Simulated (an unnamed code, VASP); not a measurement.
## ReRh2 (Rh-Re-Rh stack, (111) layers): VASP beside the unnamed code

Wanted: the spread between two codes on one cell, functional and k mesh. Of the first pair: The structure shown is the start of the unnamed-code relaxation below; VASP solves that cell, so the two are compared at the walk's first step.

Calculated with the unnamed code; plane waves, with VASP 6.6.1 beside it; PBE.

### Step 1. The structure

The cell holds 3 atoms: 2 Rh and 1 Re. Its edges and angles: a = 2.723 Å, b = 2.723 Å, c = 32.781 Å, α = 90.0°, β = 90.0°, γ = 120.0°. It derives from ReRh2. Vacuum lies along c.

### Step 2. The unnamed code: relaxation, PBE

The unnamed code runs on its PAW soft_1 files.

The two programs are compared at the cell with which this relaxation starts, whose forces are those of its first step.

Input file input.yaml:

```yaml
crystal:
  lattice:
    - [2.7234374539, -2.859e-06, 0.0]
    - [-1.3617162509, 2.3585674502, 0.0]
    - [0.0, 0.0, 32.7808944788]
  atoms:
    - { symbol: Rh, position: [0.0, 0.0, 0.171619534] }
    - { symbol: Re, position: [0.3333333333, 0.6666666667, 0.2362725338] }
    - { symbol: Rh, position: [0.6666666667, 0.3333333333, 0.3009255337] }
  periodic: [true, true, false]
kpoints:
  mp_grid: { grid: [12, 12, 1] }
hamiltonian:
  xc: pbe
  pseudopotentials: { kind: paw, paw: { folder: soft_1 } }
scf:
  occupations: { method: gaussian, width: 0.1 }
output:
  forces: true
  stress: true
  eigenvalues: true
relax:
  adjacent_minimum: "off"
  f_tol: 0.005
  max_steps: 80
  cell: { stress_2d_tol: 0.02 }
```

The run is started by

```bash
$ dft run input.yaml --threads 4 --pin off --max-ram 12288MiB --backend cpu --events-out ev --progress --plain --runs-dir out
```

Numbers of over 12 decimals in the logs are rounded to 6 here.

The log of the run:

```text
Engine: dft, aarch64-unknown-linux-gnu
Pseudopotentials: kind: paw
Pseudopotential: Rh, paw, valence charge 17, recommended cutoff 420 eV (normal), soft_1/Rh.paw
Pseudopotential: Re, paw, valence charge 15, recommended cutoff 420 eV (normal), soft_1/Re.paw
Functional definition: PBE
  parameter kappa = 0.804
  parameter beta = 0.066725
  exchange = pbe_x(kappa = kappa, mu = beta*pi^2/3)
  correlation = pbe_c(beta = beta)
Crystal: 3 atoms, lattice volume = 210.565 Å³
Basis set: ecut = 420 eV, 4159 PW (Γ), exchange–correlation on 40×40×450 points (8 copies of the dense FFT grid, shifted against one another)
Bands: 30, of which v1, the nominal top of the filled ones, is band 25 counted from 1 (24 counted from 0)
Symmetry: 12 space group operations
Space group: P-3m1 (ITA 164), of the structure as read, at distance tolerance 5.9e-5 Å
k-points: 19 of 144
Non-local potential: Rh, projectors of the file, l = 0: 3, l = 1: 2, l = 2: 2, l = 3: 1
Non-local potential: Re, projectors of the file, l = 0: 3, l = 1: 2, l = 2: 2, l = 3: 1
PAW form: soft (Blöchl's): semilocal exchange-correlation on the pseudo side does not see the compensation charge
PAW one-centre angular grid: Rh, 590 points (default); XC on 64 Gauss nodes
PAW one-centre angular grid: Re, 590 points (default); XC on 64 Gauss nodes
Initial density: superposition of atomic densities (neutral atoms: chi_scale 0, normalization atom)
Initial wavefunctions: pseudopotential atomic-orbital guess
Functional: x = pbe(κ = 0.804, μ = 0.219515), c = pbe(β = 0.066725)
SCF iter   1: F=—  HF=-23676.241097 eV  |F-HF|=—  |Δ(HF+E_count)|=         —  Δρ=5.59e-2  dr2=2.16e1  ethr=3.10e-3  ⟨swp⟩=15.1  Hψ=4642  notcnv=0
preconditioner: auto → LDOS  [metal: Δε(μ)=0.023 eV  Ē_g=5.617 eV  σ=0.100 eV  W_gap=0.13  n_scr=22 (ndim 8)  ℏωp=12.8 eV  f_vac=0.742  D(μ)=4.58/eV (n_scr^D=20)  β→1.0]
SCF iter   2: F=—  HF=-23675.966847 eV  |F-HF|=—  |Δ(HF+E_count)|=   2.74e-1  Δρ=4.68e-2  dr2=9.21e0  ethr=3.10e-3  ⟨swp⟩=4.8  Hψ=1870  notcnv=0  defer=15
SCF iter   3: F=—  HF=-23674.221699 eV  |F-HF|=—  |Δ(HF+E_count)|=    1.75e0  Δρ=8.22e-3  dr2=2.08e-1  ethr=3.10e-3  ⟨swp⟩=3.9  Hψ=1635  notcnv=0  defer=13
SCF iter   4: F=—  HF=-23674.240356 eV  |F-HF|=—  |Δ(HF+E_count)|=   1.87e-2  Δρ=6.76e-3  dr2=1.96e-1  ethr=4.24e-4  ⟨swp⟩=3.3  Hψ=1481  notcnv=0  defer=13
SCF iter   5: F=—  HF=-23674.208142 eV  |F-HF|=—  |Δ(HF+E_count)|=   3.22e-2  Δρ=1.46e-3  dr2=1.93e-3  ethr=3.99e-4  ⟨swp⟩=3.2  Hψ=1132  notcnv=0  defer=13
SCF iter   6: F=—  HF=-23674.209015 eV  |F-HF|=—  |Δ(HF+E_count)|=   8.73e-4  Δρ=4.60e-4  dr2=4.77e-4  ethr=3.93e-6  ⟨swp⟩=4.4  Hψ=1480  notcnv=0  defer=13
SCF iter   7: F=—  HF=-23674.208989 eV  |F-HF|=—  |Δ(HF+E_count)|=   2.60e-5  Δρ=1.72e-4  dr2=7.95e-5  ethr=9.74e-7  ⟨swp⟩=3.7  Hψ=1160  notcnv=0  defer=13
SCF iter   8: F=—  HF=-23674.208956 eV  |F-HF|=—  |Δ(HF+E_count)|=   3.31e-5  Δρ=5.20e-5  dr2=1.18e-5  ethr=1.62e-7  ⟨swp⟩=2.8  Hψ=1182  notcnv=0  defer=13
SCF iter   9: F=—  HF=-23674.208954 eV  |F-HF|=—  |Δ(HF+E_count)|=   1.24e-6  Δρ=1.23e-5  dr2=1.54e-7  ethr=2.40e-8  ⟨swp⟩=3.8  Hψ=1168  notcnv=0  defer=13
SCF iter  10: F=-23674.208954 eV  HF=-23674.208954 eV  |F-HF|=9.75e-9  |Δ(HF+E_count)|=   1.12e-7  Δρ=2.03e-6  dr2=2.95e-8  ethr=2.04e-10  ⟨swp⟩=17.9  Hψ=3982  notcnv=0
SCF 1 converged in 10 iterations: F = -23674.208954 eV  dr2 = 2.95e-8
  greatest PAW one-centre occupation: 1.000 electrons in one spin orbital (limit 2), on the Rh atom at site 2 (counted from 0), in its partial waves of l = 0
relax step   1: F+E_penalty+E_count = -23674.20895444 eV  Δ(F+E_penalty+E_count) = +0.000e0 eV  max|allowed force component| = 1.288e-1 eV/Å  Δτ_max = 0.0000 Å  P = -0.708 N/m  Ω = 210.565 Å³  fix = [c, alpha, beta]  reactions: c -0.000 N/m  (10 SCF iters, dr2 threshold 1.00e-7 eV, accepted)
[...]
relax step   2: F+E_penalty+E_count = -23674.20906166 eV  Δ(F+E_penalty+E_count) = -1.072e-4 eV  max|allowed force component| = 1.509e-1 eV/Å  Δτ_max = 0.0246 Å  P = +0.408 N/m  Ω = 208.893 Å³  energy of the carried Pulay correction = +2.242e-4 eV  fix = [c, alpha, beta]  (6 SCF iters, dr2 threshold 3.00e-7 eV, rejected (line search))
[...]
relax step   3: F+E_penalty+E_count = -23674.21121450 eV  Δ(F+E_penalty+E_count) = -2.260e-3 eV  max|allowed force component| = 2.286e-3 eV/Å  Δτ_max = 0.0117 Å  P = -0.008 N/m  Ω = 209.613 Å³  energy of the carried Pulay correction = +1.274e-4 eV  fix = [c, alpha, beta]  reactions: c -0.000 N/m  (10 SCF iters, accepted)
[...]
relax step   4: F+E_penalty+E_count = -23674.21107292 eV  Δ(F+E_penalty+E_count) = +1.416e-4 eV  max|allowed force component| = 2.223e-3 eV/Å  Δτ_max = 0.0000 Å  P = -0.008 N/m  Ω = 209.613 Å³  fix = [c, alpha, beta]  reactions: c -0.000 N/m  stress off target by 7.88e-3 N/m on what of the cell is left free  SCF on the basis re-selected at this cell (its energy is not comparable with the rows above)  (9 SCF iters)
basis re-selected at this cell: Δ(F+E_penalty+E_count) = +1.416e-4 eV, ΔP = +0.001 N/m vs the last step (what re-selecting the basis moved, of the pressure what is left beyond the Pulay correction that the steps carried, after the strain that the cell walked since its last selection, with what the two solves' SCF thresholds leave and, on support functions, any second-order correction that the steps lacked; it is no m [...]
SCF converged after 9 iterations
Free energy (F): -23674.211073 eV
Harris-Foulkes:  -23674.211073 eV  (|F-HF|=4.37e-11)
Internal energy: -23674.199330 eV  (E = F + TS)
E sigma→0 (E₀):  -23674.205201 eV
Entropy (-TS):   -0.011743 eV (-3.914 meV/atom)
Fermi energy:    -4.294382 eV
--- Per-component energies (eV) ---
  E_band       = -1579.603934
  E_kinetic    = 1597.063246
  E_local      = -211041.532684  (includes V_loc(G=0)·N_el)
  E_nonlocal   = 678.968104
  E_hartree    = 104355.821134
  E_xc         = -758.628072
  E_vxc        = -794.374005  (∫ρ·V_xc dr)
  E_paw        = -15912.391090  (= ΣΔE_a)
  E_vpaw       = -731.371226  (= ΣTr[D̂ρ^β])
  E_aug_tail   = 0.000205  (compensation charges beyond the density's cutoff)
  E_ewald      = 97406.499827
  E_smearing   = -0.011743  (= −TS)
  E_closure    = -0.000000  (closes the sum)
  Σ components = -23674.211073   (vs F -23674.211073, Δ=0.00e0)
--- Forces (eV/Å), atoms counted from 1 ---
  atom   1  Rh    -0.00000000     0.00000000     0.00222300
  atom   2  Re    -0.00000000     0.00000000     0.00000000
  atom   3  Rh     0.00000000    -0.00000000    -0.00222300
  max |Σ_I F_I| component: 9.25e-18 eV/Å
--- 2D stress c σ (N/m, compression-positive) ---
       -0.007876      -0.000000       0.000000
       -0.000000      -0.007876      -0.000000
        0.000000      -0.000000      -0.000000
  P = ½ c Tr σ = -0.0079 N/m
--- Band table (eV; the first three rows and the last of 19) ---
  k-point 0: bands = [... 21 lower, -6.8320, -6.8320, -5.0856, -5.0856, -4.9855, -4.6299, -4.6299, -3.6544, ... 1 higher]
  k-point 1: bands = [... 21 lower, -6.7016, -6.6573, -5.8907, -5.2104, -4.9686, -4.5400, -4.2109, -3.8337, ... 1 higher]
  k-point 2: bands = [... 21 lower, -6.3128, -6.2795, -6.1595, -5.5344, -5.4104, -4.2470, -4.1659, -2.9073, ... 1 higher]
  k-point 18: bands = [... 21 lower, -6.9433, -4.8205, -4.8205, -3.9301, -3.9301, -2.3228, 2.1557, 3.1929, ... 1 higher]
--- Relaxed structure (3 steps of the walk, 2 accepted, 1 SCFs on fresh bases) ---
  F+E_penalty+E_count = -23674.21107292 eV   max|allowed force component| = 2.223e-3 eV/Å   (the final SCF, on the basis selected at the relaxed cell)
  cell:  # Å, volume = 209.6130 Å³
    - [2.717274, -2.8525774206814044e-6, 0]
    - [-1.358634, 2.353229, 0]
    - [0, 0, 32.7808944788]
  atoms:
    - { symbol: Rh, position: [0, 1.5962490745266034e-19, 0.171261] }
    - { symbol: Re, position: [0.333333, 0.666667, 0.236273] }
    - { symbol: Rh, position: [0.666667, 0.333333, 0.301284] }
```

The job ended after 11 s (4 threads of Arm Neoverse V1, shared host; peak memory 0.57 GiB).

In the SCF lines HF is the Harris–Foulkes energy and dr2 the Hartree energy of the density residual, in eV; the loop may stop once dr2 is under the threshold and the program's other checks hold. Hψ counts applications of the Hamiltonian.

### Step 3. VASP: single point, PBE, start cell, pair 1

The same cell, functional, mesh and smearing now go to VASP, with its own data sets.

Lines of VASP's logs that name or quote its potential files are left out.

Input file INCAR:

```
PREC = Accurate
ENCUT = 520
EDIFF = 1E-7
ISMEAR = 0
SIGMA = 0.1
LREAL = False
LASPH = True
NELM = 80
ALGO = Normal
ISIF = 2
LWAVE = False
LCHARG = True
LDIPOL = True
IDIPOL = 3
DIPOL = 0.5 0.5 0.236
GGA = PE
LELF = True
LVHAR = True
LVACPOTAV = True
NBANDS = 26
```

Input file POSCAR:

```
ReRh2
1.0
    2.7234374539     -0.0000028590      0.0000000000
   -1.3617162509      2.3585674502      0.0000000000
    0.0000000000      0.0000000000     32.7808944788
Rh Re
2 1
Direct
    0.0000000000      0.0000000000      0.1716195340
    0.6666666667      0.3333333333      0.3009255337
    0.3333333333      0.6666666667      0.2362725338
```

Input file KPOINTS:

```
regular mesh
0
Gamma
  12 12 1
```

PAW data sets: Rh_pv and Re (PBE family, release 64).

The run is started by

```bash
$ mpirun -np 1 vasp_std > vasp.out
```

The log of the run:

```text
[banner, memory and clock lines left out]
POSCAR found type information on POSCAR RhRe
 POSCAR found :  2 types and       3 ions
 LDA part: xc-table for (Slater+PW92), standard interpolation
 POSCAR, INCAR and KPOINTS ok, starting setup
 FFT: planning ... GRIDC
 FFT: planning ... GRID_SOFT
 FFT: planning ... GRID
 WAVECAR not read
 entering main loop
N       E                     dE             d eps       ncg     rms          rms(c)
DAV:   1     0.236912054206E+03    0.23691E+03   -0.20765E+04  1660   0.120E+03
DAV:   2    -0.195188029414E+02   -0.25643E+03   -0.24712E+03  1558   0.369E+02
DAV:   3    -0.274880197241E+02   -0.79692E+01   -0.76018E+01  1584   0.694E+01
DAV:   4    -0.276780461548E+02   -0.19003E+00   -0.18735E+00  1464   0.731E+00
DAV:   5    -0.276872237173E+02   -0.91776E-02   -0.90626E-02  1576   0.156E+00    0.334E+01
DAV:   6    -0.263499771387E+02    0.13372E+01   -0.29868E+00  1560   0.170E+01    0.133E+01
DAV:   7    -0.273291341222E+02   -0.97916E+00   -0.72763E+00  1856   0.428E+01    0.906E+00
DAV:   8    -0.259957074330E+02    0.13334E+01   -0.45321E+00  1720   0.344E+01    0.140E+00
DAV:   9    -0.259726946552E+02    0.23013E-01   -0.15042E-01  1696   0.579E+00    0.625E-01
DAV:  10    -0.259659437119E+02    0.67509E-02   -0.13496E-02  1600   0.807E-01    0.314E-01
DAV:  11    -0.259650844850E+02    0.85923E-03   -0.11117E-03  1620   0.376E-01    0.982E-02
DAV:  12    -0.259648685880E+02    0.21590E-03   -0.49078E-04  1552   0.198E-01    0.301E-02
DAV:  13    -0.259650464894E+02   -0.17790E-03   -0.15272E-04  1552   0.887E-02    0.296E-02
DAV:  14    -0.259654328248E+02   -0.38634E-03   -0.16584E-04  1472   0.104E-01    0.104E-02
[...]
DAV:  20    -0.259658849122E+02   -0.84699E-05   -0.24176E-07   862   0.421E-03    0.460E-04
DAV:  21    -0.259658893263E+02   -0.44141E-05   -0.14545E-07   834   0.206E-03    0.603E-04
DAV:  22    -0.259658900654E+02   -0.73912E-06   -0.19073E-08   846   0.158E-03    0.501E-04
DAV:  23    -0.259658911855E+02   -0.11201E-05   -0.26547E-08   756   0.184E-03    0.288E-04
DAV:  24    -0.259658920391E+02   -0.85365E-06   -0.22134E-08   802   0.839E-04    0.154E-04
DAV:  25    -0.259658922307E+02   -0.19160E-06   -0.48722E-09   804   0.121E-03    0.798E-05
DAV:  26    -0.259658924545E+02   -0.22377E-06   -0.21897E-09   698   0.746E-04    0.332E-04
DAV:  27    -0.259658925101E+02   -0.55655E-07   -0.12871E-09   646   0.652E-04
   1 F= -.25965893E+02 E0= -.25959898E+02  d E =-.119882E-01
```

[end of part 1 of 2]

[Lines on the potential files, build, host, timing and source positions are cut from VASP's logs without a mark.]

[Logs are printed without paths, hosts, clocks, repeated set-up lines and the standing remarks that a program may print on its own settings, such as how far it seeks lower states.]

[Hosts, paths, dates, database ids (printed as entryN), source tags and the programs' standing remarks are cut or masked in the printed files.]

[VASP runs that did not converge can be left out without a line of their own.]
